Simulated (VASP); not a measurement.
# Tl₈Br₇: saddle point by the improved dimer method

Tl₈Br₇, defect, 15 atoms in the cell. PBE, improved dimer method; PAW potentials Tl_d, Br (PBE set).

Path: a Br atom hops into a neighbouring Br vacancy; Atoms free in the vibrations (from 0): 1, 3, 5, 7, 8.

## Input

INCAR.step1:
```
SYSTEM = Tl8Br7
  PREC = Accurate
  ENCUT = 250
  EDIFF = 1E-7
  ISMEAR = 0
  SIGMA = 0.05
  LREAL = .False.
  LASPH = .True.
  NELM = 100
  ALGO = Normal
  LWAVE = .False.
  LCHARG = .False.
  ISYM = 0
  KPAR = 4
  IBRION = 2
  NSW = 100
  ISIF = 2
  EDIFFG = -0.005
  POTIM = 0.5
```

INCAR.step2, as INCAR.step1 but for:
```
- EDIFF = 1E-7
- EDIFFG = -0.005
+ EDIFF = 1E-6
+ EDIFFG = -0.02
```

INCAR.step3, as INCAR.step2 but for:
```
- IBRION = 2
- NSW = 100
- ISIF = 2
- POTIM = 0.5
+ IBRION = 44
+ NSW = 600
```

INCAR.step4, as INCAR.step3 but for:
```
- EDIFF = 1E-6
- IBRION = 44
- NSW = 600
- EDIFFG = -0.02
+ EDIFF = 1E-7
+ IBRION = 5
+ NFREE = 2
+ POTIM = 0.015
+ NSW = 1
```

KPOINTS:
```
k-points
0
Gamma
  2 2 2
```

POSCAR.step1:
```
Tl8Br7
1.0
    7.9600000000      0.0000000000      0.0000000000
    0.0000000000      7.9600000000      0.0000000000
    0.0000000000      0.0000000000      7.9600000000
Tl Br
8 7
Direct
    0.0000000000      0.0000000000      0.0000000000
    0.0000000000      0.0000000000      0.5000000000
    0.0000000000      0.5000000000      0.0000000000
    0.0000000000      0.5000000000      0.5000000000
    0.5000000000      0.0000000000      0.0000000000
    0.5000000000      0.0000000000      0.5000000000
    0.5000000000      0.5000000000      0.0000000000
    0.5000000000      0.5000000000      0.5000000000
    0.2500000000      0.2500000000      0.7500000000
    0.2500000000      0.7500000000      0.2500000000
    0.2500000000      0.7500000000      0.7500000000
    0.7500000000      0.2500000000      0.2500000000
    0.7500000000      0.2500000000      0.7500000000
    0.7500000000      0.7500000000      0.2500000000
    0.7500000000      0.7500000000      0.7500000000
```

POSCAR.step2:
```
Tl8Br7
1.0
    7.9600000000      0.0000000000      0.0000000000
    0.0000000000      7.9600000000      0.0000000000
    0.0000000000      0.0000000000      7.9600000000
Tl Br
8 7
Direct
    0.0000000000      0.0000000000      0.0000000000
    0.0000000000      0.0000000000      0.5000000000
    0.0000000000      0.5000000000      0.0000000000
    0.0000000000      0.5000000000      0.5000000000
    0.5000000000      0.0000000000      0.0000000000
    0.5000000000      0.0000000000      0.5000000000
    0.5000000000      0.5000000000      0.0000000000
    0.5000000000      0.5000000000      0.5000000000
    0.2500000000      0.2500000000      0.2500000000
    0.2500000000      0.7500000000      0.2500000000
    0.2500000000      0.7500000000      0.7500000000
    0.7500000000      0.2500000000      0.2500000000
    0.7500000000      0.2500000000      0.7500000000
    0.7500000000      0.7500000000      0.2500000000
    0.7500000000      0.7500000000      0.7500000000
```

POSCAR.step3:
```
Tl8Br7                                  
1.0
    7.9600000000      0.0000000000      0.0000000000
    0.0000000000      7.9600000000      0.0000000000
    0.0000000000      0.0000000000      7.9600000000
Tl Br
8 7
Direct
    1.0016772408      0.9901280368      1.0181577199
    0.9902918723      0.9905811730      0.5158688804
    0.9914740209      0.5028682024      1.0149333309
    1.0000700707      0.5088471563      0.5155245237
    0.5027441340      0.9948709058      1.0144560306
    0.5072981985      0.9929315000      0.5158111827
    0.5058572172      0.5029487627      1.0171681172
    0.5121617030      0.5096473774      0.5151411087
    0.2496547475      0.2514710637      0.5215696253
    0.2493227128      0.7493407581      0.2688066825
    0.2477728865      0.7492195275      0.7690029444
    0.7514109103      0.2502301397      0.2679719639
    0.7428465819      0.2525662659      0.7643743360
    0.7457989194      0.7506875114      0.2680493705
    0.7488738979      0.7472868756      0.7668502496

   -0.0000009871     -0.0000009520      0.0841314862
   -0.0000008902     -0.0000008758      0.0537543247
   -0.0000010736      0.0000010498      0.0841315295
   -0.0000009080      0.0000009139      0.0537542118
    0.0000009131     -0.0000010191      0.0841313834
    0.0000010404     -0.0000010534      0.0537542795
    0.0000008559      0.0000008750      0.0841314114
    0.0000009698      0.0000010018      0.0537542107
   -0.0000000617      0.0000001203     -0.9651998870
   -0.0000000224     -0.0000000033      0.0689428563
    0.0000000440     -0.0000000250      0.0689428743
    0.0000000461     -0.0000000382      0.0689428211
    0.0000000410     -0.0000000047      0.0689428054
    0.0000000092      0.0000000100      0.0689428814
    0.0000000236      0.0000000006      0.0689428113
```

POSCAR.step4:
```
Tl8Br7
1.0
    7.9600000000      0.0000000000      0.0000000000
    0.0000000000      7.9600000000      0.0000000000
    0.0000000000      0.0000000000      7.9600000000
Tl Br
8 7
Selective dynamics
Direct
    0.0047086328      0.0019981181      0.0169258823  F F F
    0.9754761274      0.9778558906      0.5174945532  T T T
    0.0024665880      0.4937888794      0.0161147661  F F F
    0.9777578389      0.5250887488      0.5163053841  T T T
    0.4966094125      0.0035905035      0.0164906992  F F F
    0.5225522261      0.9756642471      0.5164621052  T T T
    0.4946442662      0.4954125779      0.0171670751  F F F
    0.5246832788      0.5223656753      0.5166124161  T T T
    0.2500532196      0.2499699588      0.5193182016  T T T
    0.2492770763      0.7498225398      0.2639909229  F F F
    0.2501405779      0.7492764725      0.7699305447  F F F
    0.7504856495      0.2495745844      0.2638837321  F F F
    0.7486790968      0.2496141569      0.7699105784  F F F
    0.7501115846      0.7499140393      0.2369078837  F F F
    0.7496095384      0.7496888638      0.7961713216  F F F
```

POSCAR.step5:
```
Tl8Br7
1.0
    7.9600000000      0.0000000000      0.0000000000
    0.0000000000      7.9600000000      0.0000000000
    0.0000000000      0.0000000000      7.9600000000
Tl Br
8 7
Selective dynamics
Direct
    0.9963285224      0.9963285177      0.9963285284  F F F
    0.9963285007      0.9963285273      0.5036714719  T T T
    0.9963285137      0.5036714816      0.9963285312  F F F
    0.9963285102      0.5036714792      0.5036714827  T T T
    0.5036714882      0.9963285171      0.9963285253  F F F
    0.5036714911      0.9963285160      0.5036714617  T T T
    0.5036714931      0.5036714796      0.9963285193  F F F
    0.5036714745      0.5036714782      0.5036714768  T T T
    0.2500000117      0.2499999647      0.7499999983  T T T
    0.2499999946      0.7500000001      0.2500000060  F F F
    0.2500000008      0.7500000117      0.7499999936  F F F
    0.7499999984      0.2500000180      0.2499999913  F F F
    0.7499999993      0.2500000015      0.7500000054  F F F
    0.7500000022      0.7499999885      0.2499999959  F F F
    0.7499999993      0.7500000189      0.7500000123  F F F
```

Commands (each step's output is kept before the next begins):
```
cat potpaw_PBE.64/Tl_d/POTCAR potpaw_PBE.64/Br/POTCAR > POTCAR
cp INCAR.step1 INCAR
cp POSCAR.step1 POSCAR
mpirun -np 8 vasp_std > vasp.out
cp INCAR.step2 INCAR
cp POSCAR.step2 POSCAR
mpirun -np 8 vasp_std > vasp.out
# the block under the positions in POSCAR is the starting axis: the straight line between the two relaxed ends
cp INCAR.step3 INCAR
cp POSCAR.step3 POSCAR
mpirun -np 8 vasp_std > vasp.out
# POSCAR: the saddle point
cp INCAR.step4 INCAR
cp POSCAR.step4 POSCAR
mpirun -np 8 vasp_std > vasp.out
# POSCAR: the relaxed minimum
cp POSCAR.step5 POSCAR
mpirun -np 8 vasp_std > vasp.out
```

## Result

- Barrier (eV): 0.237
- Barrier with zero-point energies (eV): 0.241
- Imaginary frequency (cm⁻¹): 34
- Imaginary modes at the saddle: 1
- Attempt frequency (THz): 0.3
- Force evaluations of the dimer: 40
- Largest force left (eV/Å): 0.0198

Vibrations (cm⁻¹; a negative value is imaginary):

| Mode | Minimum | Saddle |
|---|---|---|
| 1 | 73 | 109 |
| 2 | 73 | 109 |
| 3 | 55 | 76 |
| 4 | 53 | 56 |
| 5 | 47 | 45 |
| 6 | 44 | 44 |
| 7 | 43 | 44 |
| 8 | 43 | 43 |
| 9 | 35 | 37 |
| 10 | 35 | 37 |
| 11 | 34 | 34 |
| 12 | 24 | 24 |
| 13 | 23 | 24 |
| 14 | 23 | 13 |
| 15 | 18 | -34 |

Harmonic rate, classical:

| Temperature (K) | Jumps per second |
|---|---|
| 300 | 2.8e+07 |
| 600 | 2.7e+09 |

The cell is TlBr (16 atoms) with one Br atom missing.

Limits: the run has no spin polarisation, which an open-shell defect would need; the cell holds 15 atoms, so the vacancy or interstitial meets its own images and the barrier isn't that of a lone defect; the attempt frequency counts five atoms alone, the hopping one and four around it, while all others are held.

VASP 6.6.1 took 792 s on 8 cores (AMD EPYC 9R45 (Zen 5)), a shared host.
